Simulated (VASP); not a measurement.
# ThS (Immm) in VASP: single point with PBEsol

Aim: the single point of ThS with PBEsol.

All numbers are computed with VASP 6.6.1; they aren't measurements. Logs are shortened: lines on timing, memory, paths and dates and some standing lists are left out, and cuts for length are marked.

### Step 1. The cell of the first run

Symmetry: Immm, No. 71, orthorhombic system. The conventional cell has a = 3.858 Å, b = 4.138 Å, c = 5.654 Å, α = 90.00°, β = 90.00°, γ = 90.00°. Within 3.7 Å of Th (site symmetry mmm) lie 6 S at 2.83 Å. Within 3.7 Å of S (site symmetry mmm) lie 6 Th at 2.83 Å.

### Step 2. Single point, PBEsol (engineering shear strain xy -0.0700, normal strain along z +0.0000)

File INCAR:

```
SYSTEM = ThS
PREC = Accurate ; ENCUT = 520
EDIFF = 1E-6 ; ISMEAR = 0
SIGMA = 0.15 ; LREAL = .False.
LASPH = .True. ; NELM = 100
ALGO = Normal ; ISIF = 2
LWAVE = .False. ; LCHARG = .False.
GGA = PS ; NBANDS = 16
```

File KPOINTS:

```
Automatic mesh
0
Gamma
  14 14 14
  0 0 0
```

File POSCAR:

```
ThS
1.0
   -0.0989493866      2.8271253316      2.8271253316
    2.8271253316     -0.0989493866      2.8271253316
    2.7281759450      2.7281759450      0.0000000000
Th S
1 1
Direct
    0.5000000000      0.5000000000      0.5000000000
    0.0000000000      0.0000000000      0.0000000000
```

Potentials or basis: VASP PAW PBE potentials, release 64 (Th, S).

On the command line:

```sh
$ cat potpaw_PBE.64/Th/POTCAR potpaw_PBE.64/S/POTCAR > POTCAR
$ mpirun -np 1 vasp_std > vasp.out
```

OUTCAR:

```text
SYSTEM = ThS
   PREC = Accurate
   ENCUT = 520
   EDIFF = 1E-6
   ISMEAR = 0
   LREAL = .False.
   LASPH = .True.
   NELM = 100
   ISIF = 2
   GGA = PS

 ion  position               nearest neighbor table
   1  0.500  0.500  0.500-   2 2.83   2 2.83   2 2.83   2 2.83   2 2.83   2 2.83
   2  0.000  0.000  0.000-   1 2.83   1 2.83   1 2.83   1 2.83   1 2.83   1 2.83

  LATTYP: Found a body centered orthorhombic cell.
 ALAT       =     3.8582234220
 B/A-ratio  =     1.0725388601
 C/A-ratio  =     1.4655062822

  Lattice vectors:

 A1 = (   0.0989493866,  -2.8271253316,  -2.8271253316)
 A2 = (  -0.0989493866,   2.8271253316,  -2.8271253316)
 A3 = (   2.8271253316,  -0.0989493866,   2.8271253316)

Analysis of symmetry for initial positions (statically):
=====================================================================
 Subroutine PRICEL returns:
 Original cell was already a primitive cell.

 Routine SETGRP: Setting up the symmetry group for a
 body centered orthorhombic supercell.

 Subroutine GETGRP returns: Found  8 space group operations
 (whereof  8 operations were pure point group operations)
 out of a pool of  8 trial point group operations.

The static configuration has the point symmetry D_2h.

Analysis of symmetry for dynamics (positions and initial velocities):
=====================================================================
 Subroutine PRICEL returns:
 Original cell was already a primitive cell.

 Routine SETGRP: Setting up the symmetry group for a
 body centered orthorhombic supercell.

 Subroutine GETGRP returns: Found  8 space group operations
 (whereof  8 operations were pure point group operations)
 out of a pool of  8 trial point group operations.

The dynamic configuration has the point symmetry D_2h.

 Subroutine INISYM returns: Found  8 space group operations
 (whereof  8 operations are pure point group operations),
 and found     1 'primitive' translations

----------------------------------------------------------------------------------------

                                     Primitive cell

  volume of cell :      45.1370

  direct lattice vectors                    reciprocal lattice vectors
    -0.098949387  2.827125332  2.827125332    -0.170877386  0.170877386  0.176858095
     2.827125332 -0.098949387  2.827125332     0.170877386 -0.170877386  0.176858095
     2.728175945  2.728175945  0.000000000     0.183272637  0.183272637 -0.176858095

  length of vectors
     3.999383235  3.999383235  3.858223422     0.299461096  0.299461096  0.313777795

  position of ions in fractional coordinates (direct lattice)
     0.500000000  0.500000000  0.500000000
     0.000000000  0.000000000  0.000000000

  ion indices of the primitive-cell ions
   primitive index   ion index
                 1           1
                 2           2

----------------------------------------------------------------------------------------

 KPOINTS: Automatic mesh

Automatic generation of k-mesh.
 Grid dimensions read from file:
 generate k-points for:   14   14   14

 Generating k-lattice:

  Cartesian coordinates                     Fractional coordinates (reciprocal lattice)
    -0.012205528  0.012205528  0.012632721     0.071428571  0.000000000  0.000000000
     0.012205528 -0.012205528  0.012632721     0.000000000  0.071428571  0.000000000
     0.013090903  0.013090903 -0.012632721     0.000000000  0.000000000  0.071428571

  Length of vectors
     0.021390078  0.021390078  0.022412700

  Shift w.r.t. Gamma in fractional coordinates (k-lattice)
     0.000000000  0.000000000  0.000000000

 Subroutine IBZKPT returns following result:
 ===========================================

 Found    428 irreducible k-points:

 Following reciprocal coordinates:
            Coordinates               Weight
  0.000000  0.000000  0.000000      1.000000
  0.071429  0.000000  0.000000      4.000000
  0.142857  0.000000  0.000000      4.000000
  0.214286  0.000000  0.000000      4.000000
  0.285714  0.000000  0.000000      4.000000
  0.357143  0.000000  0.000000      4.000000
[... 16 lines left out ...]
  0.214286  0.142857  0.000000      4.000000
  0.285714  0.142857  0.000000      4.000000
 [... further k-points ...]
   k-points           NKPTS =    428   k-points in BZ     NKDIM =    428   number of bands    NBANDS=     16
   number of dos      NEDOS =    301   number of ions     NIONS =      2
   total plane-waves  NPLWV =  27000
   dimension x,y,z NGX =    30 NGY =   30 NGZ =   30
   dimension x,y,z NGXF=    60 NGYF=   60 NGZF=   60
   ions per type =               1   1
   NGX,Y,Z   is equivalent  to a cutoff of  12.47, 12.47, 12.93 a.u.
   NGXF,Y,Z  is equivalent  to a cutoff of  24.94, 24.94, 25.85 a.u.
 SYSTEM =  ThS
   PREC   = accura    normal or accurate (medium, high low for compatibility)
   ISTART =      0    job   : 0-new  1-cont  2-samecut
   ICHARG =      2    charge: 1-file 2-atom 10-const
   ISPIN  =      1    spin polarized calculation?
   LNONCOLLINEAR =      F non collinear calculations
   LSORBIT =      F    spin-orbit coupling
   LASPH  =      T    aspherical Exc in radial PAW
   ENCUT  =  520.0 eV  38.22 Ry    6.18 a.u.   7.44  7.44  7.17*2*pi/ulx,y,z
   NELM   =    100;   NELMIN=  2; NELMDL= -5     # of ELM steps
   EDIFF  = 0.1E-05   stopping-criterion for ELM
   LREAL  =      F    real-space projection
   EDIFFG = 0.1E-04   stopping-criterion for IOM
   NSW    =      0    number of steps for IOM
   IBRION =     -1    ionic relax: 0-MD 1-quasi-New 2-CG
   NFREE  =      0    steps in history (QN), initial steepest desc. (CG)
   ISIF   =      2    stress and relaxation
   ISYM   =      2    0-nonsym 1-usesym 2-fastsym
   POTIM  = 0.5000    time-step for ionic-motion
   TEBEG  =    0.0;   TEEND  =   0.0 temperature during run
   PSTRESS=    0.0 pullay stress
   NELECT =      18.0000    total number of electrons
   NUPDOWN=      -1.0000    fix difference up-down
   EMIN   =  10.00;   EMAX   =-10.00  energy-range for DOS
   EFERMI =   0.00;   METHOD = LEGACY
   ISMEAR =     0;   SIGMA  =   0.15  broadening in eV -4-tet -1-fermi 0-gaus
   EFERMI_NEDOS =   21; number of points for ismear=-14 and -15
   IALGO  =     38    algorithm
   IMIX   =      4    mixing-type and parameters
     AMIX     =   0.40;   BMIX     =  1.00
     AMIX_MAG =   1.60;   BMIX_MAG =  1.00
  volume/ion in A,a.u.               =      22.57       152.30
  Fermi-wavevector in a.u.,A,eV,Ry     =   1.205003  2.277125 19.756091  1.452032
  Thomas-Fermi vector in A             =   2.340712
   LORBIT       =      0    0 simple, 1 ext, 2 COOP (PROOUT), +10 PAW based schemes
   GGA     = PS    functional components
   LHFCALC =     F    Hartree Fock is set to
   AEXX    =    0.0000 exact exchange contribution
   IVDW    =     0    specifies the selected vdW correction
   LEPSILON=     F    determine dielectric tensor
   LRPA    =     F    only Hartree local field effects (RPA)
 non-spin polarized calculation
 Gauss-broadening in eV      SIGMA  =   0.15
  energy-cutoff  :      520.00
  volume of cell :       45.14
 maximum number of plane-waves:      1240
 NGX is ok and might be reduce to    30
   NGX = 15   NGY = 15   NGZ = 15

 number of electron      17.9999999 magnetization

 Free energy of the ion-electron system (eV)
  ---------------------------------------------------
  ext. energy  EPLUGINS =         0.00000000
  ---------------------------------------------------
  free energy    TOTEN  =       -16.38574720 eV

  energy without entropy =      -16.37256359  energy(sigma->0) =      -16.37915539

 E-fermi :   9.0413     XC(G=0): -11.2335

 val. band max:        9.0362118335   @ k =  -0.0714   0.0000   0.3571
 cond. band min:       9.0460073095   @ k =  -0.3571  -0.3571   0.3571
 fundamental gap:      0.0097954760
 Fermi energy:         9.0412755242

 k-point     1 :       0.0000    0.0000    0.0000
  band No.  band energies     occupation
      1     -30.7759      2.00000
      2      -8.5678      2.00000
      3      -8.4787      2.00000
      4      -8.3700      2.00000
      5      -5.8399      2.00000
      6       4.8821      2.00000
[... 8 lines left out ...]
     15      10.0068      0.00000
     16      11.7485      0.00000

 k-point     2 :       0.0714    0.0000    0.0000
  band No.  band energies     occupation
      1     -30.7728      2.00000
      2      -8.6928      2.00000
      3      -8.5028      2.00000
      4      -8.3752      2.00000
      5      -5.6677      2.00000
      6       4.6819      2.00000
[... 8 lines left out ...]
     15      10.2627      0.00000
     16      11.7591      0.00000

 k-point     3 :       0.1429    0.0000    0.0000
  band No.  band energies     occupation
      1     -30.7642      2.00000
      2      -9.0302      2.00000
      3      -8.5152      2.00000
      4      -8.3897      2.00000
      5      -5.2506      2.00000
      6       4.1639      2.00000
[... 8 lines left out ...]
     15      10.9209      0.00000
     16      11.7876      0.00000

 k-point     4 :       0.2143    0.0000    0.0000
  band No.  band energies     occupation
      1     -30.7518      2.00000
      2      -9.4246      2.00000
      3      -8.5251      2.00000
      4      -8.4106      2.00000
      5      -4.7421      2.00000
      6       3.5379      2.00000
[... 8 lines left out ...]
     15      11.7549      0.00000
     16      11.8899      0.00000

 k-point     5 :       0.2857    0.0000    0.0000
  band No.  band energies     occupation
      1     -30.7380      2.00000
      2      -9.7855      2.00000
      3      -8.5348      2.00000
      4      -8.4335      2.00000
      5      -4.2434      2.00000
      6       2.9362      2.00000
[... 8 lines left out ...]
     15      11.7865      0.00000
     16      11.9011      0.00000

 k-point     6 :       0.3571    0.0000    0.0000
  band No.  band energies     occupation
      1     -30.7254      2.00000
      2     -10.0673      2.00000
      3      -8.5432      2.00000
      4      -8.4540      2.00000
      5      -3.8227      2.00000
      6       2.4385      2.00000
[... 8 lines left out ...]
     15      11.6734      0.00000
     16      11.9101      0.00000

 k-point     7 :       0.4286    0.0000    0.0000
  band No.  band energies     occupation
      1     -30.7167      2.00000
      2     -10.2449      2.00000
      3      -8.5489      2.00000
      4      -8.4681      2.00000
      5      -3.5377      2.00000
      6       2.1062      2.00000
[... 8 lines left out ...]
     15      11.5216      0.00000
     16      11.9160      0.00000

 k-point     8 :       0.5000   -0.0000    0.0000
  band No.  band energies     occupation
      1     -30.7136      2.00000
      2     -10.3055      2.00000
      3      -8.5509      2.00000
      4      -8.4731      2.00000
      5      -3.4360      2.00000
      6       1.9885      2.00000
[... 8 lines left out ...]
     15      11.5598      0.00000
     16      11.9181      0.00000

 k-point     9 :       0.0714    0.0714    0.0000
  band No.  band energies     occupation
      1     -30.7713      2.00000
      2      -8.6415      2.00000
      3      -8.5932      2.00000
      4      -8.3907      2.00000
      5      -5.6174      2.00000
      6       4.4377      2.00000
[... 8 lines left out ...]
     15      10.4947      0.00000
     16      11.7732      0.00000
[... 172 lines left out ...]
 k-point    19 :      -0.2143    0.0714    0.0000
  band No.  band energies     occupation
      1     -30.7460      2.00000
      2      -9.5489      2.00000
      3      -8.6064      2.00000
      4      -8.3982      2.00000
      5      -4.5268      2.00000
      6       3.2189      2.00000
[... 8 lines left out ...]
     15      11.6518      0.00000
     16      11.8749      0.00000

 k-point    20 :      -0.1429    0.0714    0.0000
  band No.  band energies     occupation
      1     -30.7588      2.00000
      2      -9.1965      2.00000
      3      -8.5754      2.00000
      4      -8.3794      2.00000
      5      -5.0011      2.00000
      6       3.7624      2.00000
[... 8 lines left out ...]
     15      11.3790      0.00000
     16      11.8460      0.00000

 k-point    21 :      -0.0714    0.0714    0.0000
  band No.  band energies     occupation
      1     -30.7684      2.00000
      2      -8.8825      2.00000
      3      -8.5293      2.00000
      4      -8.3712      2.00000
      5      -5.4244      2.00000
      6       4.2925      2.00000
[... 8 lines left out ...]
     15      10.7054      0.00000
     16      11.7702      0.00000

 k-point    22 :       0.1429    0.1429    0.0000
  band No.  band energies     occupation
      1     -30.7586      2.00000
      2      -8.9738      2.00000
      3      -8.6635      2.00000
      4      -8.4481      2.00000
      5      -5.1671      2.00000
      6       3.5841      2.00000
[... 8 lines left out ...]
     15      11.5519      0.00000
     16      11.8219      0.00000

 k-point    23 :       0.2143    0.1429    0.0000
  band No.  band energies     occupation
      1     -30.7486      2.00000
      2      -9.2331      2.00000
      3      -8.6655      2.00000
      4      -8.4842      2.00000
      5      -4.8995      2.00000
      6       3.2413      2.00000
[... 8 lines left out ...]
     15      11.8139      0.00000
     16      11.8999      0.00000

 k-point    24 :       0.2857    0.1429    0.0000
  band No.  band energies     occupation
      1     -30.7361      2.00000
      2      -9.5489      2.00000
      3      -8.6542      2.00000
      4      -8.5155      2.00000
      5      -4.5864      2.00000
      6       2.9787      2.00000
[... 8 lines left out ...]
     15      11.8011      0.00000
     16      11.9635      0.00000

 [... further k-points ...]

------------------------ aborting loop because EDIFF is reached ----------------------------------------

  FORCE on cell =-STRESS in cart. coord.  units (eV):
  Direction    XX          YY          ZZ          XY          YZ          ZX
  --------------------------------------------------------------------------------------
  -------------------------------------------------------------------------------------
  Total        0.0373191      0.0373191      0.0751708      0.2015529      0.0000000      0.0000000
  in kB        1.3246734      1.3246734      2.6682516      7.1542926      0.0000000      0.0000000
  external PRESSURE =       1.7725328 kB  Pullay stress =       0.0000000 kB

 VOLUME and BASIS-vectors are now :
 -----------------------------------------------------------------------------
  energy-cutoff  :      520.00
  volume of cell :       45.14
      direct lattice vectors                 reciprocal lattice vectors
    -0.098949387  2.827125332  2.827125332    -0.170877386  0.170877386  0.176858095
     2.827125332 -0.098949387  2.827125332     0.170877386 -0.170877386  0.176858095
     2.728175945  2.728175945  0.000000000     0.183272637  0.183272637 -0.176858095

 POSITION                                       TOTAL-FORCE (eV/Angst)
 -----------------------------------------------------------------------------------
      2.72818      2.72818      2.82713        -0.000000     -0.000000      0.000000
      0.00000      0.00000      0.00000         0.000000      0.000000     -0.000000
 -----------------------------------------------------------------------------------
    total drift:                               -0.000000     -0.000000      0.000000

  FREE ENERGIE OF THE ION-ELECTRON SYSTEM (eV)
  ---------------------------------------------------
  free  energy   TOTEN  =       -16.3857471996 eV

  energy  without entropy=      -16.3725635877  energy(sigma->0) =      -16.37915539
```

Wall time 3.1 min (1 thread of Intel Xeon Platinum 8488C (Sapphire Rapids), shared host); peak memory 0.48 GiB.

What came out:

```yaml
Free_energy: -16.3857 eV
Pressure: 0.2 GPa
Band_gap_on_the_k_mesh: zero (bands 9 and 10 overlap by 1.40 eV)
```

Levels at points of the mesh, in eV from the Fermi level:
```tsv
k point	band 7	band 8	band 9	band 10	band 11	band 12
(0.00, 0.00, 0.00)	-4.11	-3.99	-0.98	-0.66	-0.11	0.71
(0.50, 0.00, 0.00)	-5.74	-5.39	0.47	1.17	1.38	2.12
(0.50, 0.50, 0.00)	-3.73	-3.70	-3.00	1.73	1.79	2.05
(0.00, 0.00, 0.50)	-6.01	-5.71	0.63	1.12	1.34	2.24
(0.50, 0.00, 0.50)	-3.81	-3.66	-3.00	1.73	1.76	2.09
```

Caveat: the cell differs from its parent crystal (engineering shear strain xy -0.0700, normal strain along z +0.0000); the PAW data sets were made with another functional, which shifts forces and pressure a little; spin-orbit coupling is left out, which moves the levels of the heavy elements.
